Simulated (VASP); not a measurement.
Level of theory: PBE GGA, VASP's PBE PAW potentials (set 64) (plane waves; VASP).

VASP input:

KPOINTS:
```
Automatic mesh
0
Gamma
9 9 5
0.5 0.5 0.5
```

File POSCAR:
```
Sc
1.0
  3.2935240000   0.0000000000   0.0000000000
 -1.6467620000   2.8522750000   0.0000000000
  0.0000000000   0.0000000000   5.3363030000
Sc
2
Cartesian
 -0.0000016468   1.9015176174   1.3340757500
  1.6467636468   0.9507573826   4.0022272500
```

INCAR:
```
SYSTEM = Sc
PREC = Accurate
ENCUT = 300
EDIFF = 1E-6
NELM = 100
ALGO = Normal
LREAL = .FALSE.
LASPH = .TRUE.
ISMEAR = 0
SIGMA = 0.136
GGA = PE
LMAXMIX = 4
LWAVE = .FALSE.
LCHARG = .FALSE.
ISIF = 2
ISPIN = 2
LORBIT = 11
```

POTCAR, in this order: Sc_sv (PBE.64 set). Program: vasp_std. The INCAR's line for the spin-polarised start is left out here.

The resulting files:

**OSZICAR**
```
       N       E                     dE             d eps       ncg     rms          rms(c)
DAV:   1     0.272051472946E+03    0.27205E+03   -0.91537E+03  4960   0.974E+02
DAV:   2    -0.177119394366E+01   -0.27382E+03   -0.27077E+03  6232   0.579E+02
DAV:   3    -0.135131523551E+02   -0.11742E+02   -0.11305E+02  8064   0.121E+02
DAV:   4    -0.136254337358E+02   -0.11228E+00   -0.11202E+00  6680   0.116E+01
DAV:   5    -0.136274948382E+02   -0.20611E-02   -0.20610E-02  8176   0.150E+00    0.958E+00
DAV:   6    -0.126280657257E+02    0.99943E+00   -0.33447E+00  6088   0.199E+01    0.326E+00
DAV:   7    -0.125036262106E+02    0.12444E+00   -0.64701E-01  6584   0.852E+00    0.151E+00
DAV:   8    -0.125033906821E+02    0.23553E-03   -0.62241E-02  6720   0.208E+00    0.723E-01
DAV:   9    -0.125013384570E+02    0.20522E-02   -0.81202E-03  5832   0.690E-01    0.413E-01
DAV:  10    -0.125016734464E+02   -0.33499E-03   -0.66692E-03  6256   0.603E-01    0.965E-02
DAV:  11    -0.125023409849E+02   -0.66754E-03   -0.12191E-03  7104   0.243E-01    0.693E-02
DAV:  12    -0.125029885138E+02   -0.64753E-03   -0.20657E-03  6008   0.220E-01    0.345E-02
DAV:  13    -0.125031472174E+02   -0.15870E-03   -0.35360E-04  7304   0.910E-02    0.276E-02
DAV:  14    -0.125032452544E+02   -0.98037E-04   -0.21169E-04  6256   0.659E-02    0.230E-02
DAV:  15    -0.125033974836E+02   -0.15223E-03   -0.14012E-03  5632   0.168E-01    0.125E-02
DAV:  16    -0.125034362688E+02   -0.38785E-04   -0.29417E-04  7872   0.827E-02    0.555E-03
DAV:  17    -0.125034474886E+02   -0.11220E-04   -0.51206E-05  4648   0.353E-02    0.339E-03
DAV:  18    -0.125034521602E+02   -0.46716E-05   -0.42467E-05  5296   0.307E-02    0.224E-03
DAV:  19    -0.125034536515E+02   -0.14913E-05   -0.26882E-05  4888   0.248E-02    0.126E-03
DAV:  20    -0.125034540368E+02   -0.38525E-06   -0.25962E-06  4832   0.120E-02
   1 F= -.12503454E+02 E0= -.12484401E+02  d E =-.381054E-01  mag=     0.6261
```

File OUTCAR:
```
------------------------ aborting loop because EDIFF is reached ----------------------------------------
  FORCE on cell =-STRESS in cart. coord.  units (eV):
  Direction    XX          YY          ZZ          XY          YZ          ZX
  --------------------------------------------------------------------------------------
  Total       -0.1134878     -0.1134877     -0.7946374      0.0000000      0.0000000     -0.0000000
  in kB       -3.6271623     -3.6271611    -25.3972591      0.0000000      0.0000000     -0.0000000
  external PRESSURE =     -10.8838608 kB  Pullay stress =       0.0000000 kB
  volume of cell :       50.13
      direct lattice vectors                 reciprocal lattice vectors
     3.293524000  0.000000000  0.000000000     0.303626146  0.175298665  0.000000000
    -1.646762000  2.852275000  0.000000000     0.000000000  0.350597330  0.000000000
     0.000000000  0.000000000  5.336303000     0.000000000  0.000000000  0.187395656
 POSITION                                       TOTAL-FORCE (eV/Angst)
 -----------------------------------------------------------------------------------
     -0.00000      1.90152      1.33408        -0.000000      0.000000      0.000000
      1.64676      0.95076      4.00223         0.000000      0.000000      0.000000
 -----------------------------------------------------------------------------------
    total drift:                               -0.001521      0.000878     -0.000423
  FREE ENERGIE OF THE ION-ELECTRON SYSTEM (eV)
  ---------------------------------------------------
  free  energy   TOTEN  =       -12.5034540368 eV

  energy  without entropy=      -12.4653485994  energy(sigma->0) =      -12.48440132

 total charge

# of ion       s       p       d       tot
------------------------------------------
    1        2.271   6.103   0.984   9.357
    2        2.271   6.103   0.984   9.357
--------------------------------------------------
tot          4.542  12.205   1.967  18.714

 magnetization (x)

# of ion       s       p       d       tot
------------------------------------------
    1        0.002   0.027   0.143   0.171
    2        0.002   0.027   0.143   0.171
--------------------------------------------------
tot          0.003   0.054   0.285   0.343
```
(Selected blocks of OUTCAR.)

At this cut-off the stress carries a Pulay error, which pulls relaxed volumes low.  The run starts ferromagnetic, with 1 μB on each atom, and keeps 0.63 μB per cell. Real hcp scandium is paramagnetic, so this ordered moment is a result of the level and settings, not a property of the metal.

The structure comes from a computed database's Sc entry; how it stands against other phases isn't given here. The cell was scaled from that entry's and not relaxed afterwards, so the stress is not that of an equilibrium cell. The run is one of a series of settings (here a 9×9×5 mesh shifted by (0.5, 0.5, 0.5), where the base run has a denser, unshifted 15×15×8 mesh), some of them coarse on purpose.
